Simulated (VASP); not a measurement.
Level of theory: PBE GGA, VASP's PBE PAW potentials (set 64) (plane waves; VASP 6.6.1).

VASP ran on this input.

File POSCAR:
```
CdI2 monolayer
42.9938940
  0.1008130642   0.0000000000   0.0000000000
 -0.0504065321   0.0873066787   0.0000000000
  0.0000000000   0.0000000000   0.4999999945
I Cd
2 1
Cartesian
  0.0504065825   0.0291021971   0.2100181540
 -0.0000000504   0.0582044816   0.2899818405
  0.1008130642   0.0000000000   0.2499999973
```

### INCAR
```
ISMEAR = 0   # Gaussian
LREAL = .False.   # projection in real space or not
LASPH = .True.   # aspherical one-centre terms
SIGMA = 0.05   # width (eV)
GGA = PE   # PBE
NELMIN = 4
NELM = 100
LWAVE = .True.
LMAXMIX = 4
LVHAR = .True.
ALGO = Normal   # blocked Davidson
EDIFF = 1E-6
ENCUT = 400   # plane-wave cut-off (eV)
PREC = Normal
SYSTEM = CdI2 monolayer
LCHARG = .False.
LORBIT = 11
```

### KPOINTS
```
Automatic mesh
0
G
12 12 1
```

POTCAR, in this order: I Cd (PBE.64 set). Program: vasp_std. Read from the step before: WAVECAR.

Output of the run:

**OUTCAR**
```
 ion  position               nearest neighbor table
   1  0.667  0.333  0.420-   3 3.04   3 3.04   3 3.04
   2  0.333  0.667  0.580-   3 3.04   3 3.04   3 3.04
   3  0.000  0.000  0.500-   1 3.04   2 3.04   1 3.04   2 3.04   1 3.04   2 3.04
  LATTYP: Found a hexagonal cell.
 ALAT       =     4.3343461978
 C/A-ratio  =     4.9596746045
 Subroutine PRICEL returns:
 Original cell was already a primitive cell.
 Subroutine GETGRP returns: Found 12 space group operations
The static configuration has the point symmetry D_3d.
The dynamic configuration has the point symmetry D_3d.
 Subroutine INISYM returns: Found 12 space group operations
 Subroutine IBZKPT returns following result:
 Found     19 irreducible k-points:

 Following reciprocal coordinates:
            Coordinates               Weight
  0.000000  0.000000  0.000000      1.000000
  0.083333  0.000000  0.000000      6.000000
  0.166667  0.000000  0.000000      6.000000
  0.250000 -0.000000  0.000000      6.000000
  0.333333  0.000000  0.000000      6.000000
  0.416667  0.000000  0.000000      6.000000
  0.500000 -0.000000  0.000000      3.000000
  0.083333  0.083333  0.000000      6.000000
  0.166667  0.083333  0.000000     12.000000
  0.250000  0.083333  0.000000     12.000000
  0.333333  0.083333  0.000000     12.000000
  0.416667  0.083333  0.000000     12.000000
  0.166667  0.166667  0.000000      6.000000
  0.250000  0.166667  0.000000     12.000000
  0.333333  0.166667  0.000000     12.000000
  0.416667  0.166667  0.000000      6.000000
  0.250000  0.250000  0.000000      6.000000
  0.333333  0.250000  0.000000     12.000000
  0.333333  0.333333  0.000000      2.000000
   k-points           NKPTS =     19   k-points in BZ     NKDIM =     19   number of bands    NBANDS=     17
   number of dos      NEDOS =    301   number of ions     NIONS =      3
   total plane-waves  NPLWV =  62208
   dimension x,y,z NGX =    24 NGY =   24 NGZ =  108
   dimension x,y,z NGXF=    48 NGYF=   48 NGZF=  216
   ions per type =               2   1
   PREC   = normal    normal or accurate (medium, high low for compatibility)
   ISTART =      1    job   : 0-new  1-cont  2-samecut
   ICHARG =      0    charge: 1-file 2-atom 10-const
   ISPIN  =      1    spin polarized calculation?
   LNONCOLLINEAR =      F non collinear calculations
   LSORBIT =      F    spin-orbit coupling
   INIWAV =      1    electr: 0-lowe 1-rand  2-diag
   ENCUT  =  400.0 eV  29.40 Ry    5.42 a.u.   7.07  7.07 35.06*2*pi/ulx,y,z
   NELM   =    100;   NELMIN=  4; NELMDL=  0     # of ELM steps
   EDIFF  = 0.1E-05   stopping-criterion for ELM
   LREAL  =      F    real-space projection
   NLSPLINE    = F    spline interpolate recip. space projectors
   LMAXMIX     =    4 max onsite mixed and CHGCAR
   VOSKOWN=      0    Vosko Wilk Nusair interpolation
   EDIFFG = 0.1E-04   stopping-criterion for IOM
   NSW    =      0    number of steps for IOM
   NBLOCK =      1;   KBLOCK =      1    inner block; outer block
   IBRION =     -1    ionic relax: 0-MD 1-quasi-New 2-CG
   NFREE  =      0    steps in history (QN), initial steepest desc. (CG)
   ISIF   =      2    stress and relaxation
   ISYM   =      2    0-nonsym 1-usesym 2-fastsym
   TEIN   =    0.0    initial temperature
   TEBEG  =    0.0;   TEEND  =   0.0 temperature during run
   SMASS  =  -3.00    Nose mass-parameter (am)
   PSTRESS=    0.0 pullay stress
   NELECT =      26.0000    total number of electrons
   EFERMI =   0.00;   METHOD = LEGACY
   ISMEAR =     0;   SIGMA  =   0.05  broadening in eV -4-tet -1-fermi 0-gaus
   IALGO  =     38    algorithm
   LDIAG  =      T    sub-space diagonalisation (order eigenvalues)
   IMIX   =      4    mixing-type and parameters
     AMIX     =   0.40;   BMIX     =  1.00
...
```

OSZICAR:
```
       N       E                     dE             d eps       ncg     rms          rms(c)
DAV:   1    -0.553985164782E+01   -0.55399E+01   -0.15694E-03   807   0.537E-01    0.160E-03
DAV:   2    -0.553985158458E+01    0.63242E-07   -0.38861E-08   718   0.217E-03    0.850E-04
DAV:   3    -0.553985161604E+01   -0.31458E-07   -0.21048E-08   530   0.176E-03    0.289E-04
DAV:   4    -0.553985162319E+01   -0.71468E-08   -0.37540E-09   418   0.800E-04
   1 F= -.55398516E+01 E0= -.55398516E+01  d E =-.444607E-14
```

OUTCAR:
```
------------------------ aborting loop because EDIFF is reached ----------------------------------------
  FORCE on cell =-STRESS in cart. coord.  units (eV):
  Direction    XX          YY          ZZ          XY          YZ          ZX
  --------------------------------------------------------------------------------------
  Total       -0.1335322     -0.1335323     -0.1151704      0.0000000      0.0000000      0.0000000
  in kB       -0.6117051     -0.6117052     -0.5275904      0.0000000      0.0000000      0.0000000
  external PRESSURE =      -0.5836669 kB  Pullay stress =       0.0000000 kB
  volume of cell :      349.75
      direct lattice vectors                 reciprocal lattice vectors
     4.334346198  0.000000000  0.000000000     0.230715304  0.133203537  0.000000000
    -2.167173099  3.753654090  0.000000000     0.000000000  0.266407073  0.000000000
     0.000000000  0.000000000 21.496946764     0.000000000  0.000000000  0.046518234
  FREE ENERGIE OF THE ION-ELECTRON SYSTEM (eV)
  ---------------------------------------------------
  free  energy   TOTEN  =        -5.5398516232 eV

  energy  without entropy=       -5.5398516232  energy(sigma->0) =       -5.53985162

 total charge

# of ion       s       p       d       tot
------------------------------------------
    1        1.513   2.766   0.012   4.291
    2        1.513   2.766   0.012   4.291
    3        0.378   0.221   9.572  10.170
--------------------------------------------------
tot          3.404   5.754   9.595  18.753
```
(Selected blocks of OUTCAR.)

The cell is a sheet with vacuum, built from CdI2 (1T layered).
